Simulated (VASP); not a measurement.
Output of a VASP run:

File OSZICAR:
```
       N       E                     dE             d eps       ncg     rms          rms(c)
DAV:   1     0.158465989604E+03    0.15847E+03   -0.10369E+04  1408   0.127E+03
DAV:   2    -0.441909355809E+01   -0.16289E+03   -0.16041E+03  1896   0.226E+02
DAV:   3    -0.158394268966E+02   -0.11420E+02   -0.11414E+02  1536   0.724E+01
DAV:   4    -0.159366487990E+02   -0.97222E-01   -0.97207E-01  2040   0.727E+00
DAV:   5    -0.159371780643E+02   -0.52927E-03   -0.52926E-03  1680   0.500E-01    0.108E+01
DAV:   6    -0.104685291848E+02    0.54686E+01   -0.34307E+01  1872   0.457E+01    0.468E+00
DAV:   7    -0.104864974618E+02   -0.17968E-01   -0.39040E+00  1584   0.116E+01    0.298E+00
DAV:   8    -0.104664573570E+02    0.20040E-01   -0.33526E+00  1408   0.112E+01    0.370E+00
DAV:   9    -0.102647737133E+02    0.20168E+00   -0.15640E+00  1440   0.561E+00    0.404E-01
DAV:  10    -0.102768067155E+02   -0.12033E-01   -0.25654E-01  1792   0.211E+00    0.710E-01
DAV:  11    -0.102669690656E+02    0.98376E-02   -0.18528E-01  1560   0.156E+00    0.280E-01
DAV:  12    -0.102658120846E+02    0.11570E-02   -0.81248E-03  1744   0.428E-01    0.138E-01
DAV:  13    -0.102658081973E+02    0.38873E-05   -0.67907E-03  1472   0.362E-01    0.774E-02
DAV:  14    -0.102657015477E+02    0.10665E-03   -0.13273E-03  1808   0.155E-01    0.902E-03
DAV:  15    -0.102657126547E+02   -0.11107E-04   -0.12514E-04  1544   0.475E-02    0.161E-02
DAV:  16    -0.102657074187E+02    0.52360E-05   -0.17504E-05  1888   0.222E-02    0.705E-03
DAV:  17    -0.102657058239E+02    0.15948E-05   -0.14114E-05  1560   0.143E-02    0.136E-03
DAV:  18    -0.102657059389E+02   -0.11501E-06   -0.11827E-06  1736   0.544E-03    0.166E-03
DAV:  19    -0.102657058460E+02    0.92945E-07   -0.68639E-07  1264   0.281E-03
   1 F= -.10265706E+02 E0= -.10265706E+02  d E =0.000000E+00
```

File OUTCAR:
```
------------------------ aborting loop because EDIFF is reached ----------------------------------------
  FORCE on cell =-STRESS in cart. coord.  units (eV):
  Direction    XX          YY          ZZ          XY          YZ          ZX
  --------------------------------------------------------------------------------------
  Total        0.0349785      0.0349785      0.0385117     -0.0000000     -0.0000000      0.0000000
  in kB        0.5654443      0.5654443      0.6225591     -0.0000000     -0.0000000      0.0000000
  external PRESSURE =       0.5844826 kB  Pullay stress =       0.0000000 kB
  volume of cell :       99.11
      direct lattice vectors                 reciprocal lattice vectors
     2.059830686  1.189243794  6.743239959     0.242738398  0.140145080  0.049432222
    -2.059830686  1.189243794  6.743239959    -0.242738398  0.140145080  0.049432222
     0.000000000 -2.378487588  6.743239959     0.000000000 -0.280290160  0.049432222
  FREE ENERGIE OF THE ION-ELECTRON SYSTEM (eV)
  ---------------------------------------------------
  free  energy   TOTEN  =       -10.2657058460 eV

  energy  without entropy=      -10.2657058460  energy(sigma->0) =      -10.26570585

 total charge

# of ion       s       p       d       tot
------------------------------------------
    1        1.854   4.623   0.103   6.580
    2        1.854   4.623   0.103   6.580
    3        1.560   3.321   0.000   4.881
--------------------------------------------------
tot          5.268  12.566   0.207  18.041
```
(Selected blocks of OUTCAR.)

### POSCAR
```
Cs2O
1
    2.0598306862     1.1892437938     6.7432399594
   -2.0598306862     1.1892437938     6.7432399594
    0.0000000000    -2.3784875877     6.7432399594
Cs O
2 1
Direct
  0.2584971857   0.2584971857   0.2584971857
  0.7415028143   0.7415028143   0.7415028143
  0.0000000000   0.0000000000   0.0000000000
```

Question: Reconstruct the remaining input files.

Answer: Several could match; the one computed here: the input of the run itself, PBEsol GGA, plane waves, VASP's PBE PAW potentials (set 64).

### KPOINTS
```
K-points
0
Gamma
 7 7 7
0 0 0
```

INCAR:
```
SYSTEM = Cs2O
PREC = Accurate
ENCUT = 520
EDIFF = 1E-7
NELM = 100
ALGO = Normal
LREAL = .FALSE.
LASPH = .TRUE.
ISMEAR = -5
GGA = PS
LMAXMIX = 4
LWAVE = .FALSE.
LCHARG = .TRUE.
LORBIT = 11
NEDOS = 601
ISIF = 2
LEFG = .TRUE.
```

POTCAR, in this order: Cs_sv O (PBE.64 set). Program: vasp_std.

The structure comes from a computed database's Cs2O entry (R-3m); how it stands against other phases isn't given here. It was relaxed first.
